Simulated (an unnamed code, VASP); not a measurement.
CdCl: VASP beside the unnamed code

```
Cl Cd
1.0
     0.00000    2.96638    2.96638
     2.96638    0.00000    2.96638
     2.96638    2.96638    0.00000
Cl Cd
1 1
Direct
  0.50000 0.50000 0.50000
  0.00000 0.00000 0.00000
```

The cell was built by a generator and needn't be a form met in nature.

Alike in both runs: task single point; functional PBE0; k mesh 3 × 3 × 3; no spin polarisation.

|  | VASP | unnamed code |
| --- | --- | --- |
| version | VASP 6.6.1 | unnamed code |
| potentials or method | VASP PAW PBE potentials, release 64 (Cl, Cd) | PAW plane waves |
| plane-wave cutoff (eV) | 520 | 420 |
| occupations | fermi-dirac, width 0.1 eV | fermi-dirac |
| valence electrons in the cell | 19 | 27 |

```csv
,VASP,unnamed code,unnamed code less VASP
pressure (GPa),0.3,0.6,+0.27
```

The two sets of potentials don't hold the same shells in valence. The unnamed code warned: «filled_band_counts_differ_across_k_points».

Caveats: the k mesh is coarse (spacing up to 0.61 Å⁻¹), so the values aren't converged, least of all with exact exchange; the PAW data sets were made with another functional, which shifts forces and pressure a little (VASP); an odd number of electrons without spin polarisation forces a metal; a magnetic or distorted state may lie lower.
